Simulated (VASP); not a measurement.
Calculation: PBEsol GGA, VASP's PBE PAW potentials (set 64) (plane waves; VASP).

The input files of a VASP run:

File KPOINTS:
```
Automatic mesh
0
Gamma
12 12 1
0 0 0
```

**POSCAR**
```
PtTe2 monolayer
1
    4.0470143099     0.0000000000     0.0000000000
   -2.0235071549     3.5048168198     0.0000000000
    0.0000000000     0.0000000000    18.2781433722
Te Pt
2 1
Direct
  0.6666670000   0.3333330000   0.4289140000
  0.3333330000   0.6666670000   0.5710860000
  0.0000000000   0.0000000000   0.5000000000
```

**INCAR**
```
# general
SYSTEM =PtTe2 monolayer
PREC   =Normal
ENCUT  =400   # plane-wave cut-off (eV)
LREAL  =.False.   # projection in real space or not
LASPH  =.True.   # aspherical one-centre terms

# electronic loop
EDIFF  =1E-5   # SCF stop (eV)
NELM   =100
NELMIN =4
ALGO   =Normal
LMAXMIX=6   # l cut-off of mixed one-centre charges

# smearing
ISMEAR =1   # Methfessel-Paxton
SIGMA  =0.1

# functional
GGA    =PS   # PBEsol

# ions
IBRION =2
NSW    =50   # most ionic steps
ISIF   =4   # ions and shape, fixed volume
EDIFFG =-0.03   # ionic stop

# output
LWAVE  =.True.
LCHARG =.False.
```

POTCAR, in this order: Te Pt (PBE.64 set). Program: vasp_std.

Output

OSZICAR:
```
       N       E                     dE             d eps       ncg     rms          rms(c)
DAV:   1     0.142204901295E+03    0.14220E+03   -0.63740E+03   570   0.867E+02
DAV:   2    -0.182093147301E+01   -0.14403E+03   -0.13808E+03   867   0.167E+02
DAV:   3    -0.152399189651E+02   -0.13419E+02   -0.13334E+02   717   0.618E+01
DAV:   4    -0.155127160392E+02   -0.27280E+00   -0.27266E+00   874   0.100E+01
DAV:   5    -0.155155680321E+02   -0.28520E-02   -0.28519E-02   888   0.993E-01    0.128E+01
DAV:   6    -0.151040104108E+02    0.41156E+00   -0.32950E+00   619   0.168E+01    0.807E+00
DAV:   7    -0.149914280713E+02    0.11258E+00   -0.10580E+00   647   0.102E+01    0.316E+00
DAV:   8    -0.149350888863E+02    0.56339E-01   -0.11358E-01   745   0.340E+00    0.859E-01
DAV:   9    -0.149309814719E+02    0.41074E-02   -0.41058E-02   759   0.175E+00    0.301E-01
DAV:  10    -0.149309968756E+02   -0.15404E-04   -0.26923E-03   794   0.442E-01    0.241E-01
DAV:  11    -0.149310532546E+02   -0.56379E-04   -0.10658E-04   796   0.684E-02    0.107E-01
DAV:  12    -0.149310290318E+02    0.24223E-04   -0.93362E-05   780   0.907E-02    0.519E-02
DAV:  13    -0.149310516195E+02   -0.22588E-04   -0.50441E-05   643   0.357E-02    0.453E-02
DAV:  14    -0.149310622623E+02   -0.10643E-04   -0.37924E-06   586   0.146E-02    0.352E-02
DAV:  15    -0.149310803544E+02   -0.18092E-04   -0.54086E-06   495   0.158E-02    0.173E-02
DAV:  16    -0.149310934387E+02   -0.13084E-04   -0.42342E-06   516   0.969E-03    0.604E-03
DAV:  17    -0.149310982494E+02   -0.48106E-05   -0.12765E-06   593   0.880E-03
   1 F= -.14931098E+02 E0= -.14931355E+02  d E =-.149311E+02
       N       E                     dE             d eps       ncg     rms          rms(c)
DAV:   1    -0.150312122594E+02   -0.10012E+00   -0.23345E+00   633   0.108E+01    0.156E+00
DAV:   2    -0.149804650416E+02    0.50747E-01   -0.13189E-01   668   0.287E+00    0.952E-01
DAV:   3    -0.149718318803E+02    0.86332E-02   -0.16271E-02   731   0.999E-01    0.451E-01
DAV:   4    -0.149652321500E+02    0.65997E-02   -0.13534E-02   710   0.707E-01    0.384E-01
DAV:   5    -0.149647065715E+02    0.52558E-03   -0.17354E-03   787   0.287E-01    0.217E-01
DAV:   6    -0.149644342801E+02    0.27229E-03   -0.42913E-04   780   0.203E-01    0.750E-02
DAV:   7    -0.149642800546E+02    0.15423E-03   -0.24627E-04   773   0.736E-02    0.349E-02
DAV:   8    -0.149642990468E+02   -0.18992E-04   -0.33301E-05   641   0.303E-02    0.137E-02
DAV:   9    -0.149643508892E+02   -0.51842E-04   -0.55923E-05   647   0.334E-02    0.109E-02
DAV:  10    -0.149643829930E+02   -0.32104E-04   -0.62168E-06   551   0.122E-02    0.145E-02
DAV:  11    -0.149644089089E+02   -0.25916E-04   -0.49503E-06   530   0.987E-03    0.567E-03
DAV:  12    -0.149644228599E+02   -0.13951E-04   -0.92148E-07   600   0.401E-03    0.372E-03
DAV:  13    -0.149644306922E+02   -0.78323E-05   -0.12313E-06   572   0.288E-03
   2 F= -.14964431E+02 E0= -.14964940E+02  d E =-.333324E-01
       N       E                     dE             d eps       ncg     rms          rms(c)
DAV:   1    -0.150903649898E+02   -0.12594E+00   -0.42986E+00   647   0.146E+01    0.207E+00
DAV:   2    -0.149985295460E+02    0.91835E-01   -0.23911E-01   668   0.386E+00    0.125E+00
DAV:   3    -0.149827333507E+02    0.15796E-01   -0.30144E-02   738   0.137E+00    0.573E-01
DAV:   4    -0.149704844159E+02    0.12249E-01   -0.24261E-02   717   0.946E-01    0.488E-01
DAV:   5    -0.149693615264E+02    0.11229E-02   -0.33871E-03   817   0.404E-01    0.291E-01
DAV:   6    -0.149688123213E+02    0.54921E-03   -0.79097E-04   766   0.271E-01    0.957E-02
DAV:   7    -0.149685465851E+02    0.26574E-03   -0.49342E-04   787   0.104E-01    0.504E-02
DAV:   8    -0.149685980668E+02   -0.51482E-04   -0.92881E-05   717   0.483E-02    0.195E-02
DAV:   9    -0.149687107822E+02   -0.11272E-03   -0.89604E-05   647   0.448E-02    0.145E-02
DAV:  10    -0.149687889084E+02   -0.78126E-04   -0.12797E-05   488   0.182E-02    0.190E-02
DAV:  11    -0.149688291366E+02   -0.40228E-04   -0.75958E-06   552   0.133E-02    0.765E-03
DAV:  12    -0.149688473009E+02   -0.18164E-04   -0.14059E-06   579   0.526E-03    0.399E-03
DAV:  13    -0.149688549325E+02   -0.76316E-05   -0.25553E-06   565   0.405E-03
   3 F= -.14968855E+02 E0= -.14968990E+02  d E =-.377567E-01
       N       E                     dE             d eps       ncg     rms          rms(c)
DAV:   1    -0.149915742239E+02   -0.22727E-01   -0.71979E-01   619   0.599E+00    0.744E-01
DAV:   2    -0.149774709396E+02    0.14103E-01   -0.33508E-02   696   0.143E+00    0.428E-01
DAV:   3    -0.149747134223E+02    0.27575E-02   -0.47502E-03   752   0.543E-01    0.202E-01
DAV:   4    -0.149726557008E+02    0.20577E-02   -0.40258E-03   766   0.380E-01    0.181E-01
DAV:   5    -0.149726557024E+02   -0.16098E-08   -0.44596E-04   803   0.149E-01    0.842E-02
DAV:   6    -0.149727029164E+02   -0.47214E-04   -0.11429E-04   675   0.105E-01    0.256E-02
DAV:   7    -0.149728820759E+02   -0.17916E-03   -0.74814E-05   647   0.407E-02    0.173E-02
DAV:   8    -0.149730860899E+02   -0.20401E-03   -0.46995E-05   600   0.281E-02    0.979E-03
DAV:   9    -0.149732564061E+02   -0.17032E-03   -0.50853E-05   549   0.248E-02    0.496E-03
DAV:  10    -0.149733030208E+02   -0.46615E-04   -0.12628E-05   580   0.110E-02    0.758E-03
DAV:  11    -0.149733153070E+02   -0.12286E-04   -0.26696E-06   600   0.545E-03    0.401E-03
DAV:  12    -0.149733203440E+02   -0.50370E-05   -0.15074E-06   565   0.360E-03
   4 F= -.14973320E+02 E0= -.14973458E+02  d E =-.422221E-01
       N       E                     dE             d eps       ncg     rms          rms(c)
DAV:   1    -0.149733961790E+02   -0.80872E-04   -0.29594E-03   724   0.384E-01    0.481E-02
DAV:   2    -0.149733382995E+02    0.57880E-04   -0.14185E-04   675   0.940E-02    0.299E-02
DAV:   3    -0.149733276071E+02    0.10692E-04   -0.18605E-05   579   0.345E-02    0.143E-02
DAV:   4    -0.149733186268E+02    0.89803E-05   -0.19539E-05   544   0.273E-02
   5 F= -.14973319E+02 E0= -.14973458E+02  d E =-.422204E-01
       N       E                     dE             d eps       ncg     rms          rms(c)
DAV:   1    -0.149761100775E+02   -0.27825E-02   -0.13199E-01   598   0.233E+00    0.484E-01
DAV:   2    -0.149751036743E+02    0.10064E-02   -0.51886E-03   633   0.555E-01    0.131E-01
DAV:   3    -0.149748168223E+02    0.28685E-03   -0.42705E-04   748   0.171E-01    0.833E-02
DAV:   4    -0.149746854280E+02    0.13139E-03   -0.22618E-04   724   0.899E-02    0.676E-02
DAV:   5    -0.149746491571E+02    0.36271E-04   -0.67042E-05   773   0.520E-02    0.191E-02
DAV:   6    -0.149746431558E+02    0.60013E-05   -0.74266E-06   614   0.145E-02
   6 F= -.14974643E+02 E0= -.14974781E+02  d E =-.132453E-02
       N       E                     dE             d eps       ncg     rms          rms(c)
DAV:   1    -0.149799856608E+02   -0.53365E-02   -0.41306E-01   591   0.413E+00    0.859E-01
DAV:   2    -0.149767445365E+02    0.32411E-02   -0.16018E-02   612   0.973E-01    0.235E-01
DAV:   3    -0.149758189814E+02    0.92556E-03   -0.13449E-03   763   0.297E-01    0.152E-01
DAV:   4    -0.149753756515E+02    0.44333E-03   -0.73688E-04   703   0.159E-01    0.120E-01
DAV:   5    -0.149752563121E+02    0.11934E-03   -0.21930E-04   780   0.905E-02    0.355E-02
DAV:   6    -0.149752355580E+02    0.20754E-04   -0.29653E-05   628   0.275E-02    0.945E-03
DAV:   7    -0.149752421782E+02   -0.66202E-05   -0.68468E-06   551   0.183E-02
   7 F= -.14975242E+02 E0= -.14975379E+02  d E =-.192355E-02
```

File OUTCAR:
```
------------------------ aborting loop because EDIFF is reached ----------------------------------------
  FORCE on cell =-STRESS in cart. coord.  units (eV):
  Direction    XX          YY          ZZ          XY          YZ          ZX
  --------------------------------------------------------------------------------------
  Total        0.0645146      0.0645146      0.0651738      0.0000000      0.0000000      0.0000000
  in kB        0.3986908      0.3986907      0.4027647      0.0000000      0.0000000      0.0000000
  external PRESSURE =       0.4000487 kB  Pullay stress =       0.0000000 kB
  volume of cell :      259.26
      direct lattice vectors                 reciprocal lattice vectors
     3.965949649 -0.000000000 -0.000000000     0.252146419  0.145576817  0.000000000
    -1.982974824  3.434612805  0.000000000     0.000000000  0.291153634 -0.000000000
    -0.000000000  0.000000000 19.032996295     0.000000000 -0.000000000  0.052540335
  FREE ENERGIE OF THE ION-ELECTRON SYSTEM (eV)
  ---------------------------------------------------
  free  energy   TOTEN  =       -14.9752421782 eV

  energy  without entropy=      -14.9756514680  energy(sigma->0) =      -14.97537861

 reached required accuracy - stopping structural energy minimisation
```
(Selected blocks of OUTCAR.)

CONTCAR:
```
PtTe2 monolayer
   1.00000000000000
     3.9659496485053114   -0.0000000000025686   -0.0000000000000001
    -1.9829748242058818    3.4346128053331975    0.0000000000000001
    -0.0000000000000009    0.0000000000000002   19.0329962954979095
  Te              Pt
     2     1
Direct
     0.6666669999999968    0.3333330000000032    0.4276819073433730
     0.3333330000000032    0.6666669999999968    0.5723180926566270
     0.0000000000000000    0.0000000000000000    0.5000000000000000
```

The cell is a sheet with vacuum, built from PtTe2 (1T layered).
